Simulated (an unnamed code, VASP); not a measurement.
**Cross-check of MoSe2 between VASP and the unnamed code**

One calculation is typed for both programs; each brings its own data sets. How far apart do they land? Of the first pair: The structure shown is the start of the unnamed-code relaxation below; VASP solves that cell, so the two are compared at the walk's first step.

Method: plane waves, with VASP 6.6.1 beside it; PBEsol with D3(BJ), in the unnamed code.

### Step 1. The starting structure

The cell holds 12 atoms: 4 Mo and 8 Se. Its edges and angles: a = 3.290 Å, b = 3.290 Å, c = 69.240 Å, α = 90.0°, β = 90.0°, γ = 120.0°. Vacuum lies along c. The height across the vacuum is the one that the program set for its solve, not the one typed.

### Step 2. The unnamed code: relaxation, PBEsol with D3(BJ)

The unnamed code runs on its PAW soft_1 files.

The two programs are compared at the cell with which this relaxation starts, whose forces are those of its first step.

Input file input.yaml:

```yaml
crystal:
  lattice:
    - [3.29, 0.0, 0.0]
    - [-1.645, 2.84922, 0.0]
    - [0.0, 0.0, 38.72]
  atoms:
    - { symbol: Mo, position: [0.333333, 0.666667, 0.249742] }
    - { symbol: Se, position: [0.666667, 0.333333, 0.206612] }
    - { symbol: Se, position: [0.666667, 0.333333, 0.292872] }
    - { symbol: Mo, position: [0.666667, 0.333333, 0.416581] }
    - { symbol: Se, position: [0.333333, 0.666667, 0.37345] }
    - { symbol: Se, position: [0.333333, 0.666667, 0.459711] }
    - { symbol: Mo, position: [0.333333, 0.666667, 0.583419] }
    - { symbol: Se, position: [0.666667, 0.333333, 0.540289] }
    - { symbol: Se, position: [0.666667, 0.333333, 0.62655] }
    - { symbol: Mo, position: [0.666667, 0.333333, 0.750258] }
    - { symbol: Se, position: [0.333333, 0.666667, 0.707128] }
    - { symbol: Se, position: [0.333333, 0.666667, 0.793388] }
  periodic: [true, true, false]
kpoints:
  mp_grid: { grid: [9, 9, 1] }
hamiltonian:
  xc: pbesol
  dispersion: d3bj
  pseudopotentials: { kind: paw, paw: { folder: soft_1 }, xc_functional: pbe }
scf:
  occupations: { method: gaussian, width: 0.02 }
output:
  forces: true
  stress: true
  eigenvalues: true
relax:
  adjacent_minimum: "off"
  f_tol: 0.004
  max_steps: 80
  cell: { stress_2d_tol: 0.01 }
```

On the command line:

```
dft run input.yaml --threads 8 --pin off --max-ram 20480MiB --backend cpu --events-out ev --progress --plain --runs-dir out
```

Numbers of over 12 decimals in the logs are rounded to 6 here.

The program printed:

```text
Warning: crystal.periodic: the lattice vector that does not repeat stood 0.000° off the slab's normal, 38.720 Å along it as the deck builds it. The run solves the slab on a vector along the normal, 69.240 Å long, with every atom where it was (on the deck's vector they left 16.00 Å outside them, and the widest stretch free of ions among them is 3.12 Å). A fractional position that the run reports is one of the run's ce [...]
[...]
basis re-selected at this cell: Δ(F+E_penalty+E_count) = +1.233e-3 eV, ΔP = +0.006 N/m vs the last step (what re-selecting the basis moved, of the pressure what is left beyond the Pulay correction that the steps carried, after the strain that the cell walked since its last selection, with what the two solves' SCF thresholds leave and, on support functions, any second-order correction that the steps lacked; it is no m [...]
SCF converged after 11 iterations
Free energy (F): -62997.167086 eV
Harris-Foulkes:  -62997.167086 eV  (|F-HF|=2.31e-9)
Internal energy: -62997.167086 eV  (E = F + TS)
E sigma→0 (E₀):  -62997.167086 eV
Fermi energy:    -4.450781 eV
--- Per-component energies (eV) ---
  E_band       = -6461.090278
  E_kinetic    = 2589.538365
  E_local      = -3130462.793641  (includes V_loc(G=0)·N_el)
  E_nonlocal   = -2219.080390
  E_hartree    = 1563698.796801
  E_xc         = -1384.777918
  E_vxc        = -1609.274653  (∫ρ·V_xc dr)
  E_paw        = -29307.944398  (= ΣΔE_a)
  E_vpaw       = -2157.070853  (= ΣTr[D̂ρ^β])
  E_aug_tail   = -0.002739  (compensation charges beyond the density's cutoff)
  E_ewald      = 1534085.204833
  E_disp       = -5.012813  (pairwise vdW)
  E_core_change = 8.904814  (= ΣΔE_core)
  E_smearing   = -0.000000  (= −TS)
  E_closure    = 0.000000  (closes the sum)
  Σ components = -62997.167086   (vs F -62997.167086, Δ=0.00e0)
--- Forces (eV/Å), atoms counted from 1 ---
  atom   1  Mo     0.00000000     0.00000000     0.00067899
  atom   2  Se     0.00000000    -0.00000000     0.00014545
  atom   3  Se     0.00000000    -0.00000000     0.00130662
  atom   4  Mo     0.00000000    -0.00000000     0.00026337
  atom   5  Se     0.00000000     0.00000000    -0.00044323
  atom   6  Se     0.00000000     0.00000000     0.00104727
  atom   7  Mo     0.00000000     0.00000000    -0.00026337
  atom   8  Se     0.00000000    -0.00000000    -0.00104727
  atom   9  Se     0.00000000    -0.00000000     0.00044323
  atom  10  Mo     0.00000000    -0.00000000    -0.00067899
  atom  11  Se     0.00000000     0.00000000    -0.00130662
  atom  12  Se     0.00000000     0.00000000    -0.00014545
  max |Σ_I F_I| component: 4.63e-18 eV/Å
--- 2D stress c σ (N/m, compression-positive) ---
        0.007030       0.000000       0.000000
        0.000000       0.007030       0.000000
        0.000000       0.000000       0.000000
  P = ½ c Tr σ = 0.0070 N/m
--- Band table (eV; the first three rows and the last of 12) ---
  k-point 0: bands = ["-65.9766", "-65.9766", "-65.9724", "-65.9724", "-52.7879", "-52.7879", "-52.7879", "-52.7879", "-52.7872", "-52.7872", "-52.7870", "-52.7870", "-52.7738", "-52.7738", "-52.7738", "-52.7738", "-52.7550", "-52.7550", "-52.7547", "-52.7547", "-52.7540", "-52.7540", "-52.7532", "-52.7532", "-52.7426", "-52.7426", "-52.7426", "-52.7426", "-52.7423", "-52.7421", "-52.7409", "-52.7409", "-52.7409", "- [...]
  k-point 1: bands = ["-65.9730", "-65.9730", "-65.9688", "-65.9688", "-52.7878", "-52.7878", "-52.7873", "-52.7872", "-52.7872", "-52.7870", "-52.7865", "-52.7864", "-52.7738", "-52.7738", "-52.7732", "-52.7732", "-52.7551", "-52.7551", "-52.7549", "-52.7548", "-52.7543", "-52.7540", "-52.7536", "-52.7533", "-52.7426", "-52.7426", "-52.7420", "-52.7420", "-52.7420", "-52.7419", "-52.7411", "-52.7411", "-52.7410", "- [...]
  k-point 2: bands = ["-65.9638", "-65.9638", "-65.9597", "-65.9597", "-52.7878", "-52.7878", "-52.7872", "-52.7870", "-52.7856", "-52.7856", "-52.7849", "-52.7848", "-52.7738", "-52.7738", "-52.7715", "-52.7715", "-52.7553", "-52.7553", "-52.7553", "-52.7551", "-52.7550", "-52.7542", "-52.7542", "-52.7534", "-52.7426", "-52.7426", "-52.7418", "-52.7418", "-52.7413", "-52.7413", "-52.7410", "-52.7409", "-52.7403", "- [...]
  k-point 11: bands = ["-65.9418", "-65.9418", "-65.9377", "-65.9377", "-52.7853", "-52.7853", "-52.7844", "-52.7844", "-52.7838", "-52.7837", "-52.7837", "-52.7836", "-52.7708", "-52.7708", "-52.7704", "-52.7704", "-52.7571", "-52.7567", "-52.7560", "-52.7560", "-52.7556", "-52.7546", "-52.7543", "-52.7543", "-52.7427", "-52.7427", "-52.7423", "-52.7423", "-52.7394", "-52.7394", "-52.7392", "-52.7392", "-52.7391", " [...]
  ° read free of the cell's end (the report's vacuum.weakly_bound_levels)
--- Relaxed structure (6 steps of the walk, 6 accepted, 1 SCFs on fresh bases) ---
  F+E_penalty+E_count = -62997.16708622 eV   max|allowed force component| = 1.307e-3 eV/Å   (the final SCF, on the basis selected at the relaxed cell)
  cell:  # Å, volume = 625.4122 Å³
    - [3.229532, 0, 0]
    - [-1.614766, 2.796857, 0]
    - [0, 0, 69.23993344]
  atoms:
    - { symbol: Mo, position: [0.333333, 0.666667, 0.145738] }
    - { symbol: Se, position: [0.666667, 0.333333, 0.121602] }
    - { symbol: Se, position: [0.666667, 0.333333, 0.169892] }
    - { symbol: Mo, position: [0.666667, 0.333333, 0.235005] }
    - { symbol: Se, position: [0.333333, 0.666667, 0.210886] }
    - { symbol: Se, position: [0.333333, 0.666667, 0.259124] }
    - { symbol: Mo, position: [0.333333, 0.666667, 0.324210] }
    - { symbol: Se, position: [0.666667, 0.333333, 0.300091] }
    - { symbol: Se, position: [0.666667, 0.333333, 0.348329] }
    - { symbol: Mo, position: [0.666667, 0.333333, 0.413477] }
    - { symbol: Se, position: [0.333333, 0.666667, 0.389323] }
    - { symbol: Se, position: [0.333333, 0.666667, 0.437613] }
```

Run time: 90 s. Hardware: 8 threads of Arm Neoverse V2, shared host; peak memory 3.1 GiB.

### Step 3. VASP: single point, PBEsol with D3(BJ), start cell, pair 1

The same cell, functional, mesh and smearing now go to VASP, with its own data sets.

Lines of VASP's logs that name or quote its potential files are left out.

Input file INCAR:

```
SYSTEM = MoSe2
PREC = Accurate
ENCUT = 400
EDIFF = 1E-06
NELM = 120
ISMEAR = 0
SIGMA = 0.02
LREAL = .FALSE.
ALGO = Normal
GGA = PS
IVDW = 12
NBANDS = 64
LASPH = .TRUE.
LORBIT = 11
LWAVE = .FALSE.
LCHARG = .FALSE.
ISIF = 2
LDIPOL = .TRUE.
IDIPOL = 3
DIPOL = 0.5 0.5 0.28
LVHAR = .TRUE.
GGA_COMPAT = .FALSE.
EFERMI = MIDGAP
NELMDL = -8
KPAR = 2
```

Input file POSCAR:

```
MoSe2
1.0
    3.2899980000      0.0000000000      0.0000000000
   -1.6449990000      2.8492220000      0.0000000000
    0.0000000000      0.0000000000     69.2399330000
Mo Se
4 8
Direct
    0.3333332748      0.6666665497      0.1396594361
    0.6666667252      0.3333334503      0.2329582843
    0.3333332748      0.6666665497      0.3262565838
    0.6666667252      0.3333334503      0.4195554320
    0.6666667252      0.3333334503      0.1155405075
    0.6666667252      0.3333334503      0.1637783792
    0.3333332748      0.6666665497      0.2088387925
    0.3333332748      0.6666665497      0.2570772274
    0.6666667252      0.3333334503      0.3021376407
    0.6666667252      0.3333334503      0.3503760756
    0.3333332748      0.6666665497      0.3954364889
    0.3333332748      0.6666665497      0.4436743606
```

Input file KPOINTS:

```
Automatic mesh
0
Gamma
9 9 1
0 0 0
```

The projector-augmented-wave data sets are Mo_sv and Se (PBE family, release 64).

On the command line:

```
mpirun -np 2 vasp_std
```

The program printed:

```text
[banner, memory and clock lines left out]
running    2 mpi-ranks, on    1 nodes
 distrk:  each k-point on    1 cores,    2 groups
 distr:  one band on    1 cores,    1 groups

 POSCAR found type information on POSCAR MoSe
 POSCAR found :  2 types and      12 ions
|                                                                             |
|               ----> ADVICE to this user running VASP <----                  |
|                                                                             |
|     You enforced a specific xc type in the INCAR file but a different       |
|     [... a line on the potential file left out ...]
|     I HOPE YOU KNOW WHAT YOU ARE DOING!                                     |
|                                                                             |

 LDA part: xc-table for (Slater+PW92), standard interpolation
|                                                                             |
|           W    W    AA    RRRRR   N    N  II  N    N   GGGG   !!!           |
|           W    W   A  A   R    R  NN   N  II  NN   N  G    G  !!!           |
|           W    W  A    A  R    R  N N  N  II  N N  N  G       !!!           |
|           W WW W  AAAAAA  RRRRR   N  N N  II  N  N N  G  GGG   !            |
|           WW  WW  A    A  R   R   N   NN  II  N   NN  G    G                |
|           W    W  A    A  R    R  N    N  II  N    N   GGGG   !!!           |
|                                                                             |
|     One of the lattice vectors is very long (>50 A), but AMIN is rather     |
|     large. This can spoil convergence since charge sloshing might occur     |
|     along the long lattice vector. If problems with convergence are         |
|     observed, try to decrease AMIN to a smaller value (e.g. 0.01).          |
|     Note: This warning only applies if the self-consistency cycle is        |
|     used.                                                                   |
|                                                                             |

 POSCAR, INCAR and KPOINTS ok, starting setup
 FFT: planning ... GRIDC
 FFT: planning ... GRID_SOFT
 FFT: planning ... GRID
 WAVECAR not read
 entering main loop
       N       E                     dE             d eps       ncg     rms          rms(c)
DAV:   1     0.779650813871E+03    0.77965E+03   -0.47411E+04  1952   0.108E+03
DAV:   2    -0.204616221510E+02   -0.80011E+03   -0.78104E+03  1960   0.283E+02
DAV:   3    -0.883520150659E+02   -0.67890E+02   -0.66832E+02  1808   0.747E+01
DAV:   4    -0.907664122210E+02   -0.24144E+01   -0.23931E+01  2016   0.134E+01
DAV:   5    -0.908331949024E+02   -0.66783E-01   -0.66606E-01  2072   0.205E+00
DAV:   6    -0.908349064878E+02   -0.17116E-02   -0.17082E-02  2008   0.317E-01
DAV:   7    -0.908349710796E+02   -0.64592E-04   -0.64560E-04  1976   0.533E-02
DAV:   8    -0.908349740790E+02   -0.29993E-05   -0.29961E-05  1696   0.100E-02    0.371E+01
DAV:   9    -0.880605911942E+02    0.27744E+01   -0.28735E+01  1688   0.205E+01    0.106E+01
DAV:  10    -0.875273274709E+02    0.53326E+00   -0.20225E+01  1672   0.155E+01    0.995E+00
DAV:  11    -0.864703785242E+02    0.10569E+01   -0.38108E+00  1704   0.736E+00    0.249E+00
DAV:  12    -0.864877106716E+02   -0.17332E-01   -0.41680E-01  1864   0.208E+00    0.168E+00
DAV:  13    -0.864669562310E+02    0.20754E-01   -0.86507E-02  1752   0.124E+00    0.314E-01
DAV:  14    -0.864670240189E+02   -0.67788E-04   -0.85897E-03  2112   0.330E-01    0.161E-01
[...]
DAV:  23    -0.864669431220E+02   -0.23931E-04   -0.36653E-07  1144   0.155E-03    0.114E-03
DAV:  24    -0.864669609444E+02   -0.17822E-04   -0.28064E-07  1128   0.138E-03    0.676E-04
DAV:  25    -0.864669747624E+02   -0.13818E-04   -0.34995E-07  1152   0.977E-04    0.451E-04
DAV:  26    -0.864669822784E+02   -0.75160E-05   -0.13091E-07  1080   0.700E-04    0.289E-04
DAV:  27    -0.864669860731E+02   -0.37946E-05   -0.41121E-08  1016   0.394E-04    0.161E-04
DAV:  28    -0.864669878004E+02   -0.17273E-05   -0.13732E-08   952   0.263E-04    0.745E-05
DAV:  29    -0.864669891451E+02   -0.13447E-05   -0.17490E-08  1008   0.259E-04    0.433E-05
DAV:  30    -0.864669894272E+02   -0.28213E-06    0.66002E-09   904   0.143E-04
   1 F= -.91108164E+02 E0= -.91108164E+02  d E =0.000000E+00
```

From OUTCAR (step 3):

```text
ion  position               nearest neighbor table
   1  0.333  0.667  0.140-   5 2.53   5 2.53   6 2.53   6 2.53   5 2.53   6 2.53
   2  0.667  0.333  0.233-   8 2.53   8 2.53   8 2.53   7 2.53   7 2.53   7 2.53
   3  0.333  0.667  0.326-   9 2.53   9 2.53   9 2.53  10 2.53  10 2.53  10 2.53
   4  0.667  0.333  0.420-  12 2.53  12 2.53  11 2.53  11 2.53  12 2.53  11 2.53
   5  0.667  0.333  0.116-   1 2.53   1 2.53   1 2.53
   6  0.667  0.333  0.164-   1 2.53   1 2.53   1 2.53
   7  0.333  0.667  0.209-   2 2.53   2 2.53   2 2.53
   8  0.333  0.667  0.257-   2 2.53   2 2.53   2 2.53
   9  0.667  0.333  0.302-   3 2.53   3 2.53   3 2.53
  10  0.667  0.333  0.350-   3 2.53   3 2.53   3 2.53
  11  0.333  0.667  0.395-   4 2.53   4 2.53   4 2.53
  12  0.333  0.667  0.444-   4 2.53   4 2.53   4 2.53

  LATTYP: Found a hexagonal cell.
 ALAT       =     3.2899980000
 C/A-ratio  =    21.0455851341

 Subroutine GETGRP returns: Found 12 space group operations
 (whereof  6 operations were pure point group operations)

The static configuration has the point symmetry C_3v.
 The point group associated with its full space group is D_3d.

 Found     12 irreducible k-points:

   k-points           NKPTS =     12   k-points in BZ     NKDIM =     12   number of bands    NBANDS=     64

   dimension x,y,z NGX =    24 NGY =   24 NGZ =  480
   dimension x,y,z NGXF=    48 NGYF=   48 NGZF=  960

   ENCUT  =  400.0 eV  29.40 Ry    5.42 a.u.   5.37  5.37112.91*2*pi/ulx,y,z

   NELECT =     104.0000    total number of electrons

 k-points in reciprocal lattice and weights: Automatic mesh
   0.00000000  0.00000000  0.00000000       0.012
   0.11111111  0.00000000  0.00000000       0.074
   0.22222222  0.00000000  0.00000000       0.074
   0.33333333  0.00000000  0.00000000       0.074
   0.44444444  0.00000000  0.00000000       0.074
   0.11111111  0.11111111  0.00000000       0.074
   0.22222222  0.11111111  0.00000000       0.148
   0.33333333  0.11111111  0.00000000       0.148
   0.44444444  0.11111111  0.00000000       0.074
   0.22222222  0.22222222  0.00000000       0.074
   0.33333333  0.22222222  0.00000000       0.148
   0.33333333  0.33333333  0.00000000       0.025

 dipolmoment           0.000000      0.000000      0.000002 electrons x Angstroem

 average (electrostatic) potential at core
       1 -82.4340       2 -82.4350       3 -82.4350       4 -82.4340       5 -59.0307
       6 -59.0539       7 -59.0600       8 -59.0597       9 -59.0597      10 -59.0600
      11 -59.0539      12 -59.0306

 E-fermi :  -0.3118

 k-point     1 :       0.0000    0.0000    0.0000
  band No.  band energies     occupation
    ...
     48      -2.0973      2.00000
     49      -1.7349      2.00000
     50      -1.1821      2.00000
     51      -0.9338      2.00000
     52      -0.8087      2.00000
     53       1.7164      0.00000
     54       1.7164      0.00000
     55       1.7324      0.00000
     56       1.7324      0.00000
     57       1.7587      0.00000
    ...

 k-point     2 :       0.1111    0.0000    0.0000
  band No.  band energies     occupation
    ...
     48      -1.8080      2.00000
     49      -1.7066      2.00000
     50      -1.2439      2.00000
     51      -1.1300      2.00000
     52      -1.0776      2.00000
     53       1.3147      0.00000
     54       1.3323      0.00000
     55       1.3396      0.00000
     56       1.3470      0.00000
     57       1.3477      0.00000
    ...

 k-point     3 :       0.2222    0.0000    0.0000
  band No.  band energies     occupation
    ...
     48      -2.0579      2.00000
     49      -1.9149      2.00000
     50      -1.8050      2.00000
     51      -1.7899      2.00000
     52      -1.7856      2.00000
     53       0.5022      0.00000
     54       0.6501      0.00000
     55       0.8468      0.00000
     56       1.0547      0.00000
     57       1.1315      0.00000
    ...

 Edisp (eV)   -4.64117

  Total      -7.86422    -7.86422    -6.51982    -0.00000     0.00000     0.00000
  in kB     -19.41278   -19.41278   -16.09413    -0.00000     0.00000     0.00000
  external pressure =      -18.31 kB  Pullay stress =        0.00 kB

  energy-cutoff  :      400.00
  volume of cell :      649.05
      direct lattice vectors                 reciprocal lattice vectors
     3.289998000  0.000000000  0.000000000     0.303951553  0.175486501  0.000000000
    -1.644999000  2.849222000  0.000000000     0.000000000  0.350973002  0.000000000
     0.000000000  0.000000000 69.239933000     0.000000000  0.000000000  0.014442533

 POSITION                                       TOTAL-FORCE (eV/Angst)
 -----------------------------------------------------------------------------------
     -0.00000      1.89948      9.67001        -0.000000      0.000000      0.032066
      1.64500      0.94974     16.13002         0.000000     -0.000000      0.000453
     -0.00000      1.89948     22.58998        -0.000000      0.000000     -0.000453
      1.64500      0.94974     29.04999         0.000000     -0.000000     -0.032066
      1.64500      0.94974      8.00002        -0.000000      0.000000      0.289903
      1.64500      0.94974     11.34000        -0.000000     -0.000000     -0.145332
     -0.00000      1.89948     14.45998         0.000000     -0.000000      0.174938
     -0.00000      1.89948     17.80001        -0.000000      0.000000     -0.171561
      1.64500      0.94974     20.91999        -0.000000      0.000000      0.171561
      1.64500      0.94974     24.26002        -0.000000      0.000000     -0.174938
     -0.00000      1.89948     27.38000         0.000000      0.000000      0.145332
     -0.00000      1.89948     30.71998        -0.000000     -0.000000     -0.289903
 -----------------------------------------------------------------------------------
    total drift:                               -0.000000     -0.000186      0.000145

  FREE ENERGIE OF THE ION-ELECTRON SYSTEM (eV)
  ---------------------------------------------------
  free  energy   TOTEN  =       -91.1081636068 eV

  energy  without entropy=      -91.1081636068  energy(sigma->0) =      -91.10816361

 vacuum level on the upper side and lower side of the slab         4.218         4.218

 total charge
# of ion       s       p       d       tot
------------------------------------------
    1        2.276   6.186   3.952  12.414
    2        2.276   6.186   3.954  12.416
    3        2.276   6.186   3.954  12.416
    4        2.276   6.186   3.952  12.414
    5        1.478   2.322   0.063   3.863
    6        1.480   2.316   0.065   3.861
    7        1.480   2.315   0.065   3.860
    8        1.480   2.315   0.065   3.860
    9        1.480   2.315   0.065   3.860
   10        1.480   2.315   0.065   3.860
   11        1.480   2.316   0.065   3.861
   12        1.478   2.322   0.063   3.863
--------------------------------------------------
tot         20.941  43.281  16.326  80.548

[... 3 further parts left out ...]
```

The run ends at a pressure of -1.83 GPa, with forces up to 0.29 eV/Å.

(Part 1 of 2 ends here.)

[Lines on the potential files, build, host, timing and source positions are cut from VASP's logs without a mark.]

[Logs are printed without paths, hosts, clocks, repeated set-up lines and the standing remarks that a program may print on its own settings, such as how far it seeks lower states.]

[Hosts, paths, dates, database ids (printed as entryN), source tags and the programs' standing remarks are cut or masked in the printed files.]

[VASP runs that did not converge can be left out without a line of their own.]
